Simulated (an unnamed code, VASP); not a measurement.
# Cross-check of TiS2 between VASP and the unnamed code, part 2 of 2

Wanted: the spread between two codes on one cell, functional and k mesh. The cell is taken from a series of runs on this material, whose earlier steps may have relaxed, scaled, displaced or heated it; both programs get it as it stands.

VASP 6.6.1 and the unnamed code.

So far: The starting structure; the unnamed code: zone-centre phonons, LDA.

**3. VASP: zone-centre phonons, LDA**

Level of this step: LDA, no spin polarisation; plane waves and PAW (Ti_sv, S) (VASP).

The same cell, functional (in two slightly different forms), mesh and smearing now go to VASP, with its own data sets.

Lines of VASP's logs that name or quote its potential files are left out.

File INCAR:

```
SYSTEM = TiS2
PREC = Accurate
ENCUT = 500
EDIFF = 1E-08
NELM = 120
ISMEAR = 1
SIGMA = 0.2
LREAL = .FALSE.
ALGO = Normal
GGA = PW92
NBANDS = 18
LASPH = .TRUE.
LORBIT = 11
LWAVE = .FALSE.
LCHARG = .FALSE.
ISIF = 2
IBRION = 8
GGA_COMPAT = .FALSE.
NELMDL = -8
KPAR = 2
```

File POSCAR:

```
TiS2
1.0
    3.3200996716      0.0000000000      0.0000000000
   -1.6600498358      2.8752906586      0.0000000000
    0.0000000000      0.0000000000     29.5040000000
Ti S
1 2
Direct
    0.0000000000      0.0000000000      0.3389370933
    0.3333333333      0.6666666667      0.3869074204
    0.6666666667      0.3333333333      0.2909667662
```

File KPOINTS:

```
Automatic mesh
0
Gamma
15 15 1
0 0 0
```

The projector-augmented-wave data sets are Ti_sv and S (LDA family, release 64).

Started as:

```sh
> mpirun -np 2 vasp_std
```

Numbers of over 12 decimals in the logs are rounded to 6 here.

Output:

```text
[banner, memory and clock lines left out]
running    2 mpi-ranks, on    1 nodes
 distrk:  each k-point on    1 cores,    2 groups
 distr:  one band on    1 cores,    1 groups

 POSCAR found type information on POSCAR TiS
 POSCAR found :  2 types and       3 ions
|                                                                             |
|               ----> ADVICE to this user running VASP <----                  |
|                                                                             |
|     You enforced a specific xc type in the INCAR file but a different       |
|     [... a line on the potential file left out ...]
|     I HOPE YOU KNOW WHAT YOU ARE DOING!                                     |
|                                                                             |

 LDA part: xc-table for (Slater(with rela. corr.)+PW92), standard interpolation
 POSCAR, INCAR and KPOINTS ok, starting setup
 FFT: planning ... GRIDC
 FFT: planning ... GRID_SOFT
 FFT: planning ... GRID
 WAVECAR not read
 entering main loop
       N       E                     dE             d eps       ncg     rms          rms(c)
DAV:   1     0.174256479768E+03    0.17426E+03   -0.10735E+04  1188   0.989E+02
DAV:   2     0.168966570856E+01   -0.17257E+03   -0.16803E+03  1258   0.244E+02
DAV:   3    -0.241500599060E+02   -0.25840E+02   -0.25614E+02  1674   0.880E+01
DAV:   4    -0.252254996240E+02   -0.10754E+01   -0.10739E+01  1354   0.175E+01
DAV:   5    -0.253028036847E+02   -0.77304E-01   -0.77291E-01  1540   0.366E+00
DAV:   6    -0.253035300219E+02   -0.72634E-03   -0.72632E-03  1424   0.445E-01
DAV:   7    -0.253035582621E+02   -0.28240E-04   -0.28240E-04  1470   0.710E-02
DAV:   8    -0.253035584887E+02   -0.22667E-06   -0.22626E-06  1456   0.771E-03    0.151E+01
DAV:   9    -0.228065434645E+02    0.24970E+01   -0.27327E+01  1264   0.460E+01    0.103E+01
DAV:  10    -0.222391171415E+02    0.56743E+00   -0.16115E+01  1282   0.319E+01    0.624E+00
DAV:  11    -0.219029263005E+02    0.33619E+00   -0.37699E+00  1116   0.165E+01    0.258E+00
DAV:  12    -0.218382464177E+02    0.64680E-01   -0.32388E-01  1158   0.495E+00    0.878E-01
DAV:  13    -0.218321673911E+02    0.60790E-02   -0.24605E-02  1268   0.120E+00    0.523E-01
DAV:  14    -0.218334876503E+02   -0.13203E-02   -0.81027E-03  1134   0.603E-01    0.423E-01
[...]
DAV:  25    -0.218316086672E+02   -0.68437E-05   -0.10316E-06  1244   0.730E-03    0.101E-03
DAV:  26    -0.218316105033E+02   -0.18361E-05   -0.68436E-08  1318   0.156E-03    0.117E-03
DAV:  27    -0.218316122095E+02   -0.17061E-05   -0.54993E-08  1058   0.122E-03    0.898E-04
DAV:  28    -0.218316128753E+02   -0.66582E-06   -0.19297E-08  1022   0.824E-04    0.218E-04
DAV:  29    -0.218316129989E+02   -0.12365E-06   -0.83277E-10   832   0.234E-04    0.111E-04
DAV:  30    -0.218316131331E+02   -0.13421E-06   -0.43525E-10   712   0.155E-04    0.114E-04
DAV:  31    -0.218316131726E+02   -0.39482E-07   -0.36887E-11   760   0.859E-05    0.471E-05
DAV:  32    -0.218316131800E+02   -0.73860E-08    0.19815E-10   634   0.453E-05
   1 F= -.21831613E+02 E0= -.21832176E+02  d E =0.168806E-02
 Linear response reoptimize wavefunctions to high precision
DAV:   1    -0.218316131826E+02   -0.25625E-08    0.20915E-10   738   0.259E-05
DAV:   2    -0.218316131826E+02   -0.30923E-10    0.23006E-10   642   0.112E-05
 Linear response DOF=           4
 Linear response progress:
  Degree of freedom:   1/  4
       N       E                     dE             d eps       ncg     rms          rms(c)
RMM:   1    -0.687658802650E+00   -0.68766E+00    0.15031E+01  2323   0.126E+02
RMM:   2    -0.662135763589E+00    0.25523E-01   -0.28393E-01  3933   0.441E+00    0.248E-01
RMM:   3    -0.659786193458E+00    0.23496E-02   -0.24031E-02  4604   0.101E+00    0.127E-01
RMM:   4    -0.659848658851E+00   -0.62465E-04   -0.14886E-02  5327   0.494E-01    0.335E-02
RMM:   5    -0.661055008608E+00   -0.12063E-02   -0.14461E-03  5629   0.188E-01    0.156E-02
RMM:   6    -0.661646135118E+00   -0.59113E-03   -0.40095E-04  5615   0.850E-02    0.479E-03
RMM:   7    -0.661776734356E+00   -0.13060E-03   -0.92703E-05  5692   0.427E-02    0.407E-03
RMM:   8    -0.661817539123E+00   -0.40805E-04   -0.40686E-05  5699   0.231E-02    0.976E-04
RMM:   9    -0.661833594459E+00   -0.16055E-04   -0.25101E-05  6058   0.137E-02    0.355E-04
RMM:  10    -0.661837951738E+00   -0.43573E-05   -0.17544E-05  6145   0.852E-03    0.181E-04
RMM:  11    -0.661842569873E+00   -0.46181E-05   -0.12242E-05  5992   0.579E-03    0.106E-04
RMM:  12    -0.661843987360E+00   -0.14175E-05   -0.93356E-06  6107   0.440E-03    0.397E-05
RMM:  13    -0.661843992622E+00   -0.52621E-08   -0.75735E-06  6194   0.349E-03    0.497E-05
RMM:  14    -0.661845036442E+00   -0.10438E-05   -0.48503E-06  5917   0.294E-03    0.350E-05
[...]
RMM:  34    -0.661845777211E+00   -0.14992E-07    0.17809E-07  4206   0.568E-04    0.340E-05
RMM:  35    -0.661845800444E+00   -0.23233E-07    0.24871E-07  5005   0.536E-04    0.395E-05
RMM:  36    -0.661845812807E+00   -0.12363E-07    0.20403E-07  3965   0.504E-04    0.428E-05
RMM:  37    -0.661845818200E+00   -0.53927E-08    0.18432E-07  4519   0.475E-04    0.451E-05
RMM:  38    -0.661845829982E+00   -0.11783E-07    0.16151E-07  3734   0.449E-04    0.481E-05
[...]
first order change of Fermi-energy   0.14002E-02
 force on displaced ion       1 direction 1 :  -3.250   0.000   0.000
 Linear response progress:
  Degree of freedom:   2/  4
       N       E                     dE             d eps       ncg     rms          rms(c)
RMM:   1    -0.822826996649E+00   -0.82283E+00    0.18969E+01   976   0.129E+02
RMM:   2    -0.796542078671E+00    0.26285E-01   -0.24875E-01  1578   0.390E+00    0.269E-01
RMM:   3    -0.792950213866E+00    0.35919E-02   -0.28939E-02  1889   0.101E+00    0.147E-01
RMM:   4    -0.793040706182E+00   -0.90492E-04   -0.18544E-02  2094   0.497E-01    0.894E-02
RMM:   5    -0.793886129035E+00   -0.84542E-03   -0.19893E-03  2305   0.197E-01    0.557E-02
RMM:   6    -0.795048516351E+00   -0.11624E-02   -0.43456E-04  2058   0.945E-02    0.138E-02
RMM:   7    -0.795133703029E+00   -0.85187E-04   -0.17100E-04  2277   0.488E-02    0.416E-03
RMM:   8    -0.795080508596E+00    0.53194E-04   -0.66608E-05  2320   0.250E-02    0.241E-03
RMM:   9    -0.795057140813E+00    0.23368E-04   -0.43410E-05  2224   0.162E-02    0.184E-03
RMM:  10    -0.795095140595E+00   -0.38000E-04   -0.27816E-05  2100   0.114E-02    0.523E-04
RMM:  11    -0.795109299223E+00   -0.14159E-04   -0.22647E-05  2242   0.837E-03    0.332E-04
RMM:  12    -0.795112063767E+00   -0.27645E-05   -0.16910E-05  2245   0.665E-03    0.289E-04
RMM:  13    -0.795105726481E+00    0.63373E-05   -0.12341E-05  2275   0.529E-03    0.202E-04
RMM:  14    -0.795107700429E+00   -0.19739E-05   -0.11899E-05  2327   0.429E-03    0.119E-04
RMM:  15    -0.795106387511E+00    0.13129E-05   -0.69992E-06  2360   0.351E-03    0.248E-04
RMM:  16    -0.795106626558E+00   -0.23905E-06   -0.49721E-06  2526   0.286E-03    0.445E-04
RMM:  17    -0.795106057712E+00    0.56885E-06   -0.37558E-06  2168   0.252E-03    0.518E-04
RMM:  18    -0.795106318300E+00   -0.26059E-06   -0.29593E-06  2304   0.209E-03    0.698E-04
RMM:  19    -0.795106762135E+00   -0.44384E-06   -0.28012E-06  2288   0.176E-03    0.912E-04
RMM:  20    -0.795106646795E+00    0.11534E-06   -0.10166E-06  2214   0.153E-03    0.118E-03
RMM:  21    -0.795106699129E+00   -0.52333E-07   -0.10687E-06  2432   0.130E-03    0.133E-03
RMM:  22    -0.795106640100E+00    0.59028E-07   -0.19032E-06  2345   0.112E-03    0.140E-03
RMM:  23    -0.795106658030E+00   -0.17930E-07   -0.32611E-06  2441   0.970E-04    0.146E-03
RMM:  24    -0.795106673303E+00   -0.15273E-07   -0.29878E-06  2501   0.853E-04    0.151E-03
 first order change of Fermi-energy   0.82765E-03
 force on displaced ion       1 direction 3 :  -0.000  -0.000 -15.233
 Linear response progress:
  Degree of freedom:   3/  4
       N       E                     dE             d eps       ncg     rms          rms(c)
RMM:   1    -0.112785469961E+00   -0.11279E+00   -0.17178E-01 10006   0.200E+00
RMM:   2    -0.957355756452E-01    0.17050E-01   -0.11714E-02  7949   0.654E-01    0.115E-01
RMM:   3    -0.962835259575E-01   -0.54795E-03   -0.13529E-03  8752   0.212E-01    0.534E-02
RMM:   4    -0.967042496442E-01   -0.42072E-03   -0.57091E-04  9769   0.101E-01    0.206E-02
RMM:   5    -0.968580387491E-01   -0.15379E-03   -0.11663E-04 10309   0.455E-02    0.961E-03
RMM:   6    -0.968298735758E-01    0.28165E-04   -0.26292E-05 10260   0.204E-02    0.387E-03
RMM:   7    -0.968409113315E-01   -0.11038E-04   -0.21545E-05 10196   0.104E-02    0.177E-03
RMM:   8    -0.968462315499E-01   -0.53202E-05    0.47932E-06 10400   0.549E-03    0.111E-03
RMM:   9    -0.968473967601E-01   -0.11652E-05   -0.43956E-06 10812   0.300E-03    0.250E-04
RMM:  10    -0.968470165401E-01    0.38022E-06    0.27831E-06 10762   0.158E-03    0.120E-04
RMM:  11    -0.968471402513E-01   -0.12371E-06   -0.29775E-06 10910   0.881E-04    0.110E-04
RMM:  12    -0.968467569434E-01    0.38331E-06    0.45701E-07 10906   0.482E-04    0.455E-05
RMM:  13    -0.968467955562E-01   -0.38613E-07   -0.12539E-06 10765   0.289E-04    0.252E-05
RMM:  14    -0.968468088611E-01   -0.13305E-07    0.50926E-08 11074   0.168E-04    0.901E-06
RMM:  15    -0.968468546019E-01   -0.45741E-07   -0.29004E-07 10861   0.105E-04    0.342E-06
RMM:  16    -0.968468650808E-01   -0.10479E-07    0.37457E-08 11125   0.671E-05    0.967E-07
RMM:  17    -0.968468730687E-01   -0.79879E-08   -0.93899E-08 10679   0.466E-05    0.136E-06
 first order change of Fermi-energy   0.36779E-03
 force on displaced ion       2 direction 1 :  -4.360   0.000   0.002
 Linear response progress:
  Degree of freedom:   4/  4
       N       E                     dE             d eps       ncg     rms          rms(c)
RMM:   1    -0.169620356491E+00   -0.16962E+00   -0.17251E-01  2380   0.210E+00
RMM:   2    -0.150360045300E+00    0.19260E-01   -0.12578E-02  1965   0.640E-01    0.187E-01
RMM:   3    -0.150721480519E+00   -0.36144E-03   -0.14589E-03  1847   0.273E-01    0.139E-01
RMM:   4    -0.150796180339E+00   -0.74700E-04   -0.74864E-04  1950   0.211E-01    0.723E-02
RMM:   5    -0.150904611423E+00   -0.10843E-03   -0.28390E-04  2017   0.106E-01    0.284E-02
RMM:   6    -0.150939830578E+00   -0.35219E-04   -0.11830E-04  2306   0.554E-02    0.180E-02
RMM:   7    -0.150905411912E+00    0.34419E-04   -0.25478E-05  2328   0.285E-02    0.920E-03
RMM:   8    -0.150897435825E+00    0.79761E-05   -0.77248E-06  2275   0.149E-02    0.348E-03
RMM:   9    -0.150907652004E+00   -0.10216E-04   -0.89382E-06  2402   0.777E-03    0.180E-03
RMM:  10    -0.150903782772E+00    0.38692E-05    0.21666E-06  2375   0.418E-03    0.530E-04
RMM:  11    -0.150902746925E+00    0.10358E-05   -0.10105E-05  2483   0.215E-03    0.353E-04
RMM:  12    -0.150901355471E+00    0.13915E-05   -0.19425E-08  2421   0.105E-03    0.744E-05
RMM:  13    -0.150901050232E+00    0.30524E-06   -0.33316E-06  2423   0.613E-04    0.873E-05
RMM:  14    -0.150900378264E+00    0.67197E-06    0.47777E-07  2371   0.395E-04    0.639E-05
RMM:  15    -0.150900285538E+00    0.92726E-07   -0.72489E-07  2379   0.270E-04    0.465E-05
RMM:  16    -0.150900244537E+00    0.41001E-07    0.14815E-07  2390   0.193E-04    0.412E-05
RMM:  17    -0.150900194938E+00    0.49599E-07   -0.22086E-07  2443   0.119E-04    0.134E-05
RMM:  18    -0.150900178842E+00    0.16096E-07   -0.13697E-07  2305   0.944E-05    0.915E-06
RMM:  19    -0.150900180855E+00   -0.20137E-08   -0.10668E-07  2288   0.738E-05    0.121E-05
RMM:  20    -0.150900181253E+00   -0.39762E-09   -0.71307E-08  2371   0.557E-05    0.332E-06
 first order change of Fermi-energy  -0.47157E+00
 force on displaced ion       2 direction 3 :   0.000  -0.000 -10.342
 Linear response finished
```

Parts of OUTCAR (step 3):

```text
ion  position               nearest neighbor table
   1  0.000  0.000  0.339-   3 2.38   2 2.38   3 2.38   2 2.38   3 2.38   2 2.38
   2  0.333  0.667  0.387-   1 2.38   1 2.38   1 2.38
   3  0.667  0.333  0.291-   1 2.38   1 2.38   1 2.38

  LATTYP: Found a hexagonal cell.
 ALAT       =     3.3200996716
 C/A-ratio  =     8.8864802019

 Subroutine GETGRP returns: Found 12 space group operations
 (whereof  6 operations were pure point group operations)

The static configuration has the point symmetry C_3v.
 The point group associated with its full space group is D_3d.

 Found     27 irreducible k-points:

   k-points           NKPTS =     27   k-points in BZ     NKDIM =     27   number of bands    NBANDS=     18

   dimension x,y,z NGX =    24 NGY =   24 NGZ =  216
   dimension x,y,z NGXF=    48 NGYF=   48 NGZF=  432

   ENCUT  =  500.0 eV  36.75 Ry    6.06 a.u.   6.05  6.05 53.79*2*pi/ulx,y,z

   NELECT =      24.0000    total number of electrons

 k-points in reciprocal lattice and weights: Automatic mesh
   0.00000000  0.00000000  0.00000000       0.004
   0.06666667  0.00000000  0.00000000       0.027
   0.13333333  0.00000000  0.00000000       0.027
   0.20000000  0.00000000  0.00000000       0.027
   0.26666667  0.00000000  0.00000000       0.027
   0.33333333  0.00000000  0.00000000       0.027
   0.40000000  0.00000000  0.00000000       0.027
   0.46666667 -0.00000000  0.00000000       0.027
   0.06666667  0.06666667  0.00000000       0.027
[...]
0.33333333  0.26666667  0.00000000       0.053
   0.33333333  0.33333333  0.00000000       0.009

 average (electrostatic) potential at core
       1 -85.0731       2 -95.2175       3 -95.2175

  Total       -0.0259096     -0.0259096     -0.0125300      0.0000000      0.0000000      0.0000000
  in kB       -0.1473862     -0.1473862     -0.0712768      0.0000000      0.0000000      0.0000000
  external PRESSURE =      -0.1220164 kB  Pullay stress =       0.0000000 kB

  energy-cutoff  :      500.00
  volume of cell :      281.65
      direct lattice vectors                 reciprocal lattice vectors
     3.320099672  0.000000000  0.000000000     0.301195777  0.173895463  0.000000000
    -1.660049836  2.875290659  0.000000000     0.000000000  0.347790926  0.000000000
     0.000000000  0.000000000 29.504000000     0.000000000  0.000000000  0.033893709

 POSITION                                       TOTAL-FORCE (eV/Angst)
 -----------------------------------------------------------------------------------
      0.00000      0.00000     10.00000         0.000000     -0.000000      0.000000
     -0.00000      1.91686     11.41532         0.000000      0.000000      0.005198
      1.66005      0.95843      8.58468         0.000000     -0.000000     -0.005198
 -----------------------------------------------------------------------------------
    total drift:                               -0.000000      0.000000      0.000013

 Eigenvectors and eigenvalues of the dynamical matrix
 ----------------------------------------------------

   1 f  =   11.663107 THz    73.281462 2PiTHz  389.039370 cm-1    48.234713 meV
             X         Y         Z           dx          dy          dz
      0.000000  0.000000 10.000000    -0.000000    0.000000   -0.756041
     -0.000000  1.916860 11.415317    -0.000000    0.000000    0.462819
      1.660050  0.958430  8.584683     0.000000   -0.000000    0.462819

   2 f  =    9.968320 THz    62.632799 2PiTHz  332.507347 cm-1    41.225638 meV
             X         Y         Z           dx          dy          dz
      0.000000  0.000000 10.000000    -0.000000    0.000000    0.000000
     -0.000000  1.916860 11.415317    -0.000000    0.000000    0.707107
      1.660050  0.958430  8.584683     0.000000   -0.000000   -0.707107

   3 f  =    7.372312 THz    46.321600 2PiTHz  245.913844 cm-1    30.489417 meV
             X         Y         Z           dx          dy          dz
      0.000000  0.000000 10.000000    -0.000000    0.000000   -0.000000
     -0.000000  1.916860 11.415317     0.707107    0.000001    0.000000
      1.660050  0.958430  8.584683    -0.707107   -0.000001   -0.000000

   4 f  =    7.372312 THz    46.321600 2PiTHz  245.913844 cm-1    30.489417 meV
             X         Y         Z           dx          dy          dz
      0.000000  0.000000 10.000000     0.000000    0.000000   -0.000000
     -0.000000  1.916860 11.415317    -0.000001    0.707107   -0.000000
      1.660050  0.958430  8.584683     0.000001   -0.707107    0.000000

   5 f  =    5.357679 THz    33.663287 2PiTHz  178.712919 cm-1    22.157568 meV
             X         Y         Z           dx          dy          dz
      0.000000  0.000000 10.000000     0.760256   -0.000004   -0.000000
     -0.000000  1.916860 11.415317    -0.459354    0.000003    0.000000
      1.660050  0.958430  8.584683    -0.459354    0.000003   -0.000000

   6 f  =    5.357679 THz    33.663287 2PiTHz  178.712919 cm-1    22.157568 meV
             X         Y         Z           dx          dy          dz
      0.000000  0.000000 10.000000     0.000004    0.760256   -0.000000
     -0.000000  1.916860 11.415317    -0.000003   -0.459354   -0.000000
      1.660050  0.958430  8.584683    -0.000003   -0.459354    0.000000

   7 f/i=    0.011172 THz     0.070193 2PiTHz    0.372644 cm-1     0.046202 meV
             X         Y         Z           dx          dy          dz
      0.000000  0.000000 10.000000     0.000000   -0.000000    0.654524
     -0.000000  1.916860 11.415317     0.000000   -0.000000    0.534602
      1.660050  0.958430  8.584683     0.000000   -0.000000    0.534602

   8 f/i=    0.029498 THz     0.185341 2PiTHz    0.983945 cm-1     0.121994 meV
             X         Y         Z           dx          dy          dz
      0.000000  0.000000 10.000000    -0.090216   -0.643329   -0.000000
     -0.000000  1.916860 11.415317    -0.074656   -0.532373   -0.000000
      1.660050  0.958430  8.584683    -0.074656   -0.532373   -0.000000

   9 f/i=    0.029498 THz     0.185341 2PiTHz    0.983945 cm-1     0.121994 meV
             X         Y         Z           dx          dy          dz
      0.000000  0.000000 10.000000    -0.643329    0.090216    0.000000
     -0.000000  1.916860 11.415317    -0.532373    0.074656    0.000000
      1.660050  0.958430  8.584683    -0.532373    0.074656    0.000000

 ELASTIC MODULI CONTR FROM IONIC RELAXATION (kBar)
 Direction    XX          YY          ZZ          XY          YZ          ZX
 --------------------------------------------------------------------------------
 XX         -95.6117    -67.2496   -155.2712     -0.0000     49.9419      0.0000
 YY         -67.2496    -95.6117   -155.2712      0.0000    -49.9419     -0.0000
 ZZ        -155.2712   -155.2712   -296.0695     -0.0000      0.0000      0.0000
 XY          -0.0000      0.0000     -0.0000    -14.1810      0.0000     43.6495
 YZ          49.9419    -49.9419      0.0000      0.0000   -175.8822     -0.0000
 ZX           0.0000     -0.0000      0.0000     43.6495     -0.0000   -134.3539
 --------------------------------------------------------------------------------
```

This run has no spin polarisation, so a moment on Ti, if there is one, isn't seen.

**4. Comparison**

Known differences besides the potentials themselves: the unnamed code cuts the interaction across the vacuum, VASP repeats the sheet without a dipole correction; the cutoff is 420 eV in the unnamed code and 500 eV in VASP; VASP's log shows a relativistic correction to its local exchange, the unnamed code's none. Total energies have different zeros and are not compared.

Compared:

```csv
quantity,unnamed code,VASP,difference
optical mode 1 to 2 (cm⁻¹),179.0,178.7,+0.18 %
optical mode 3 to 4 (cm⁻¹),246.4,245.9,+0.19 %
optical mode 5 (cm⁻¹),333.2,332.5,+0.20 %
optical mode 6 (cm⁻¹),389.2,389.0,+0.05 %
```

Modes are paired by rising frequency, not by their patterns, so a pair may set unlike modes beside each other; they are those without the splitting of longitudinal modes. Where the cell holds vacuum, a pressure given here is an average over it and none of the material.

**5. What came out**

```
r.m.s. difference of the optical zone-centre modes, each program's sorted by frequency (zone-centre phonons, LDA) : 0.43 cm⁻¹
```

In words: The r.m.s. difference of the optical zone-centre modes, each program's sorted by frequency is 0.43 cm⁻¹ (zone-centre phonons, LDA). How closely two codes agree says nothing of how well the functional describes the real material.

[Lines on the potential files, build, host, timing and source positions are cut from VASP's logs without a mark.]

[Logs are printed without paths, hosts, clocks, repeated set-up lines and the standing remarks that a program may print on its own settings, such as how far it seeks lower states.]

[Hosts, paths, dates, database ids (printed as entryN), source tags and the programs' standing remarks are cut or masked in the printed files.]

[VASP runs that did not converge can be left out without a line of their own.]
